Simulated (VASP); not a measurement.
Computed with PBE GGA with D3 dispersion (Becke-Johnson damping), VASP's PBE PAW potentials (set 64) (plane waves; VASP).

VASP input:

File POSCAR:
```
SiS2
1
   -2.7084327585     2.7084327585     4.3445515252
    2.7084327585    -2.7084327585     4.3445515252
    2.7084327585     2.7084327585    -4.3445515252
S Si
4 2
Direct
  0.3750000000   0.3561169838   0.4811169838
  0.6438830162   0.1250000000   0.0188830162
  0.8750000000   0.8938830162   0.5188830162
  0.1061169838   0.6250000000   0.9811169838
  0.0000000000   0.0000000000   0.0000000000
  0.7500000000   0.2500000000   0.5000000000
```

INCAR:
```
SYSTEM = SiS2
PREC = Accurate
ENCUT = 400
EDIFF = 1E-7
NELM = 100
ALGO = Normal
LREAL = .FALSE.
LASPH = .TRUE.
ISMEAR = -5
GGA = PE
IVDW = 12
LWAVE = .FALSE.
LCHARG = .TRUE.
LORBIT = 11
NEDOS = 601
ISIF = 2
```

KPOINTS:
```
Automatic mesh
0
Gamma
7 7 7
0 0 0
```

POTCAR, in this order: S Si (PBE.64 set). Program: vasp_std.

The run wrote:

OSZICAR:
```
       N       E                     dE             d eps       ncg     rms          rms(c)
DAV:   1     0.141375457526E+03    0.14138E+03   -0.11697E+04  1600   0.109E+03
DAV:   2    -0.209276571580E+02   -0.16230E+03   -0.15660E+03  2220   0.205E+02
DAV:   3    -0.315298006920E+02   -0.10602E+02   -0.10531E+02  1948   0.596E+01
DAV:   4    -0.317810066952E+02   -0.25121E+00   -0.25019E+00  2120   0.103E+01
DAV:   5    -0.317862274975E+02   -0.52208E-02   -0.52179E-02  1856   0.152E+00    0.174E+01
DAV:   6    -0.311364511745E+02    0.64978E+00   -0.12374E+00  1896   0.518E+00    0.112E+01
DAV:   7    -0.310589185637E+02    0.77533E-01   -0.60257E-01  1828   0.385E+00    0.259E+00
DAV:   8    -0.310528703478E+02    0.60482E-02   -0.72254E-02  1888   0.146E+00    0.767E-01
DAV:   9    -0.310531022342E+02   -0.23189E-03   -0.32408E-03  1884   0.385E-01    0.299E-01
DAV:  10    -0.310530731213E+02    0.29113E-04   -0.92164E-04  1892   0.171E-01    0.189E-01
DAV:  11    -0.310531282420E+02   -0.55121E-04   -0.15603E-04  1852   0.868E-02    0.287E-02
DAV:  12    -0.310531398435E+02   -0.11602E-04   -0.25734E-05  2128   0.312E-02    0.215E-02
DAV:  13    -0.310531408389E+02   -0.99532E-06   -0.33077E-06  1876   0.112E-02    0.848E-03
DAV:  14    -0.310531410213E+02   -0.18245E-06   -0.38976E-07  1692   0.396E-03    0.349E-03
DAV:  15    -0.310531410342E+02   -0.12921E-07   -0.75824E-08  1180   0.160E-03
   1 F= -.32757489E+02 E0= -.32757489E+02  d E =0.000000E+00
```

### OUTCAR
```
------------------------ aborting loop because EDIFF is reached ----------------------------------------
 Edisp (eV)   -1.70435
  FORCE on cell =-STRESS in cart. coord.  units (eV):
  Direction    XX          YY          ZZ          XY          YZ          ZX
  --------------------------------------------------------------------------------------
  Total      -0.03507    -0.03507     0.11420     0.00000     0.00000     0.00000
  in kB      -0.44075    -0.44075     1.43533     0.00000     0.00000     0.00000
  external pressure =        0.18 kB  Pullay stress =        0.00 kB
  volume of cell :      127.48
      direct lattice vectors                 reciprocal lattice vectors
    -2.708432758  2.708432758  4.344551525     0.000000000  0.184608607  0.115086677
     2.708432758 -2.708432758  4.344551525     0.184608607  0.000000000  0.115086677
     2.708432758  2.708432758 -4.344551525     0.184608607  0.184608607  0.000000000
 POSITION                                       TOTAL-FORCE (eV/Angst)
 -----------------------------------------------------------------------------------
      1.25193      1.35422      1.08614         0.002517     -0.000000     -0.000000
     -1.35422      1.45650      3.25841         0.000000     -0.002517      0.000000
      1.45650      1.35422      5.43069        -0.002517     -0.000000      0.000000
      4.06265      1.25193     -1.08614         0.000000      0.002517     -0.000000
      0.00000      0.00000      0.00000         0.000000     -0.000000      0.000000
     -0.00000      2.70843      2.17228         0.000000     -0.000000     -0.000000
 -----------------------------------------------------------------------------------
    total drift:                                0.000001      0.000001      0.000001
  FREE ENERGIE OF THE ION-ELECTRON SYSTEM (eV)
  ---------------------------------------------------
  free  energy   TOTEN  =       -32.7574893691 eV

  energy  without entropy=      -32.7574893691  energy(sigma->0) =      -32.75748937

 total charge

# of ion       s       p       d       tot
------------------------------------------
    1        1.351   2.414   0.000   3.765
    2        1.351   2.414   0.000   3.765
    3        1.351   2.414   0.000   3.765
    4        1.351   2.414   0.000   3.765
    5        0.709   0.861   0.000   1.570
    6        0.709   0.861   0.000   1.570
--------------------------------------------------
tot          6.820  11.378   0.000  18.198
```
(Selected blocks of OUTCAR.)

The structure comes from a measured SiS2 entry (I-42d) of the Crystallography Open Database, whose conditions weren't checked. It was relaxed first.
